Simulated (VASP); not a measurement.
All values below come from PBE GGA, VASP's PBE PAW potentials (set 64) (plane waves; VASP 6.6.1).

VASP ran on this input.

### INCAR
```
SYSTEM = ZrN
PREC = Accurate
ENCUT = 600
EDIFF = 1E-7
NELM = 100
ALGO = Normal
LREAL = .FALSE.
LASPH = .TRUE.
ISMEAR = 1
SIGMA = 0.1
GGA = PE
LMAXMIX = 4
LWAVE = .FALSE.
LCHARG = .FALSE.
ISIF = 2
```

### POSCAR
```
ZrN
1
    0.0000000000     2.2978447759     2.2978447759
    2.3093339998     0.0000000000     2.2978447759
    2.3093339998     2.2978447759     0.0000000000
Zr N
1 1
Direct
  0.0000000000   0.0000000000   0.0000000000
  0.5000000000   0.5000000000   0.5000000000
```

File KPOINTS:
```
Automatic mesh
0
Gamma
12 12 12
0 0 0
```

POTCAR, in this order: Zr_sv N (PBE.64 set). Program: vasp_std.

Output

OSZICAR:
```
       N       E                     dE             d eps       ncg     rms          rms(c)
DAV:   1     0.141683353961E+03    0.14168E+03   -0.10429E+04  3912   0.158E+03
DAV:   2    -0.159960450315E+02   -0.15768E+03   -0.15014E+03  4580   0.397E+02
DAV:   3    -0.235315665683E+02   -0.75355E+01   -0.73928E+01  5412   0.858E+01
DAV:   4    -0.238433024031E+02   -0.31174E+00   -0.31120E+00  5412   0.153E+01
DAV:   5    -0.238486540394E+02   -0.53516E-02   -0.53420E-02  5244   0.186E+00    0.217E+01
DAV:   6    -0.204682419518E+02    0.33804E+01   -0.17775E+01  4844   0.346E+01    0.892E+00
DAV:   7    -0.204019127469E+02    0.66329E-01   -0.12405E+00  5232   0.908E+00    0.620E+00
DAV:   8    -0.203887563048E+02    0.13156E-01   -0.24654E-01  4608   0.455E+00    0.110E+00
DAV:   9    -0.203794865308E+02    0.92698E-02   -0.73397E-02  5084   0.177E+00    0.469E-01
DAV:  10    -0.203791260051E+02    0.36053E-03   -0.44477E-03  4576   0.757E-01    0.192E-01
DAV:  11    -0.203791137945E+02    0.12211E-04   -0.42072E-04  4796   0.207E-01    0.291E-02
DAV:  12    -0.203791097252E+02    0.40693E-05   -0.97916E-06  4864   0.360E-02    0.954E-03
DAV:  13    -0.203791096398E+02    0.85387E-07   -0.39290E-07  4608   0.710E-03
   1 F= -.20379110E+02 E0= -.20379358E+02  d E =0.746169E-03
```

OUTCAR:
```
------------------------ aborting loop because EDIFF is reached ----------------------------------------
  FORCE on cell =-STRESS in cart. coord.  units (eV):
  Direction    XX          YY          ZZ          XY          YZ          ZX
  --------------------------------------------------------------------------------------
  Total       -0.4357323     -0.0805442     -0.0805442     -0.0000000      0.0000000      0.0000000
  in kB      -28.6267605     -5.2915968     -5.2915968     -0.0000000      0.0000000      0.0000000
  external PRESSURE =     -13.0699847 kB  Pullay stress =       0.0000000 kB
  volume of cell :       24.39
      direct lattice vectors                 reciprocal lattice vectors
     0.000000000  2.297844776  2.297844776    -0.216512640  0.217595203  0.217595203
     2.309334000  0.000000000  2.297844776     0.216512640 -0.217595203  0.217595203
     2.309334000  2.297844776  0.000000000     0.216512640  0.217595203 -0.217595203
  FREE ENERGIE OF THE ION-ELECTRON SYSTEM (eV)
  ---------------------------------------------------
  free  energy   TOTEN  =       -20.3791096398 eV

  energy  without entropy=      -20.3798558089  energy(sigma->0) =      -20.37935836
```
(Selected blocks of OUTCAR.)

The compound is ZrN in the rock salt structure. This cell was strained or had an atom moved on purpose. The electron count is odd and the run is not spin-polarised, which forces a metal.
